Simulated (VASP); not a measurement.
A convergence study with VASP on Br (space group Cm): a few settings are varied, all else stays as given below, so the limit is that of these other settings. The cell's lengths are 1 % over those of the tabulated start and one atom is moved, so it is off equilibrium.

```
Br
1.0
    2.27756    -3.39092     0.00000
    2.27756     3.39092     0.00000
    0.00000     0.00000     8.86621
Br
4
Direct
  0.86100   0.86100   0.88900
  0.63900   0.63900   0.38900
  0.36100   0.36100   0.61100
  0.15230   0.15230   0.11100
```

Calculation: PBE GGA, VASP's PBE PAW potentials (set 64) (plane waves; VASP). The last row used: ADDGRID = .TRUE., 500 eV cut-off, 7×7×3 Γ-centred mesh, Gaussian smearing of 0.050 eV, potentials Br.

Gaps are read on the run's mesh, which can miss a band edge.

| setting | E (eV/atom) | pressure (GPa) | largest force (eV/Å) | gap on the mesh (eV) | plane waves |
|---|---|---|---|---|---|
| ADDGRID = unset, ENCUT = 200, PREC = Low | -1.6020 | -1.80 | 0.288 | 1.592 | 891 |
| ADDGRID = unset, ENCUT = 200, PREC = Normal | -1.6021 | -1.82 | 0.287 | 1.592 | 891 |
| ADDGRID = .TRUE., ENCUT = 200, PREC = Normal | -1.6021 | -1.81 | 0.285 | 1.592 | 891 |
| ADDGRID = unset, ENCUT = 200, PREC = Accurate | -1.5969 | -1.90 | 0.285 | 1.592 | 891 |
| ADDGRID = .TRUE., ENCUT = 200, PREC = Accurate | -1.5969 | -1.91 | 0.285 | 1.592 | 891 |
| ADDGRID = unset, ENCUT = 300, PREC = Low | -1.6061 | 0.06 | 0.277 | 1.597 | 1634 |
| ADDGRID = unset, ENCUT = 300, PREC = Normal | -1.6064 | 0.05 | 0.273 | 1.597 | 1634 |
| ADDGRID = .TRUE., ENCUT = 300, PREC = Normal | -1.6064 | 0.05 | 0.275 | 1.597 | 1634 |
| ADDGRID = unset, ENCUT = 300, PREC = Accurate | -1.6065 | 0.05 | 0.275 | 1.597 | 1634 |
| ADDGRID = .TRUE., ENCUT = 300, PREC = Accurate | -1.6065 | 0.05 | 0.275 | 1.597 | 1634 |
| ADDGRID = unset, ENCUT = 400, PREC = Low | -1.6059 | 0.03 | 0.274 | 1.598 | 2505 |
| ADDGRID = unset, ENCUT = 400, PREC = Normal | -1.6062 | 0.02 | 0.272 | 1.598 | 2505 |
| ADDGRID = .TRUE., ENCUT = 400, PREC = Normal | -1.6062 | 0.02 | 0.272 | 1.598 | 2505 |
| ADDGRID = unset, ENCUT = 400, PREC = Accurate | -1.6062 | 0.02 | 0.272 | 1.598 | 2505 |
| ADDGRID = .TRUE., ENCUT = 400, PREC = Accurate | -1.6062 | 0.02 | 0.272 | 1.598 | 2505 |
| ADDGRID = unset, ENCUT = 500, PREC = Low | -1.6061 | 0.07 | 0.272 | 1.598 | 3505 |
| ADDGRID = unset, ENCUT = 500, PREC = Normal | -1.6064 | 0.06 | 0.270 | 1.598 | 3505 |
| ADDGRID = .TRUE., ENCUT = 500, PREC = Normal | -1.6064 | 0.06 | 0.270 | 1.598 | 3505 |
| ADDGRID = unset, ENCUT = 500, PREC = Accurate | -1.6064 | 0.06 | 0.270 | 1.598 | 3505 |
| ADDGRID = .TRUE., ENCUT = 500, PREC = Accurate | -1.6064 | 0.06 | 0.270 | 1.598 | 3505 |

Left out are rungs that failed or repeat a setting and relaxations that didn't move; long series are thinned to 24 rows.

The structure was generated: Br was put into an ordered model structure (space group no. 64), which need not be its known phase. The cell was not relaxed at this level, it is distorted from the ideal structure.
